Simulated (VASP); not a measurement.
The input files of a VASP run:

File KPOINTS:
```
K-points
0
Gamma
  8 8 5
0 0 0
```

**INCAR**
```
LASPH = .TRUE.
ISPIN = 2
LREAL = .FALSE.
ISIF = 2   # forces and stress, cell fixed
LCHARG = .FALSE.
SYSTEM = MnSb
NELM = 100   # most electronic steps
SIGMA = 0.1
LMAXMIX = 4   # l cut-off of mixed one-centre charges
ALGO = Normal   # blocked Davidson
GGA = PE   # PBE
LWAVE = .FALSE.
NUPDOWN = 5
LORBIT = 10
PREC = Accurate
MAGMOM = 3.6 3.6 0.0 0.0
EDIFF = 1E-6   # SCF stop (eV)
ENCUT = 400
ISMEAR = 1   # Methfessel-Paxton
```

### POSCAR
```
MnSb
4.130
  0.5000000000  -0.8660254237   0.0000000000
  0.5000000000   0.8660254237   0.0000000000
  0.0000000000   0.0000000000   1.4019370460
Mn Sb
2 2
direct
  0.0000000000   0.0000000000   0.5000000000
  0.0000000000   0.0000000000   0.0000000000
  0.3333330000   0.6666670000   0.2500000000
  0.6666670000   0.3333330000   0.7500000000
```

POTCAR, in this order: Mn_pv Sb (PBE.64 set). Program: vasp_std.

Q: Write an equivalent input for Quantum ESPRESSO's pw.x.

A: One equivalent input (not run):
```
&CONTROL
  calculation = 'scf'
  pseudo_dir = './pseudo'
  outdir = './out'
  tprnfor = .true.
  tstress = .true.
/
&SYSTEM
  ibrav = 0
  nat = 4
  ntyp = 2
  ecutwfc = 96
  occupations = 'smearing'
  smearing = 'methfessel-paxton'
  degauss = 0.00735
  input_dft = 'pbe'
  nspin = 2
  starting_magnetization(1) = 0.36
  tot_magnetization = 5
/
&ELECTRONS
  conv_thr = 7.3e-08
  electron_maxstep = 100
/
ATOMIC_SPECIES
  Mn 54.938 Mn.upf
  Sb 121.760 Sb.upf
CELL_PARAMETERS angstrom
     2.0650000   -3.5766850    0.0000000
     2.0650000    3.5766850    0.0000000
     0.0000000    0.0000000    5.7900000
ATOMIC_POSITIONS crystal
  Mn   0.0000000  0.0000000  0.5000000
  Mn   0.0000000  0.0000000  0.0000000
  Sb   0.3333330  0.6666670  0.2500000
  Sb   0.6666670  0.3333330  0.7500000
K_POINTS automatic
  8 8 5 0 0 0
```
What does not carry over: the potentials are each code's own (VASP's PAW set, PseudoDojo norm-conserving files in pw.x), so ENCUT and ecutwfc are chosen apart and not converted; conv_thr bounds pw.x's estimated SCF error, while EDIFF bounds the energy change between steps; starting_magnetization is a fraction of the valence charge and MAGMOM a moment in μB, so they match only roughly.

The compound is MnSb in the NiAs type structure. The cell was not relaxed at this level. The run is one of a series of settings (NUPDOWN = 5 against the base run), some of them coarse on purpose.
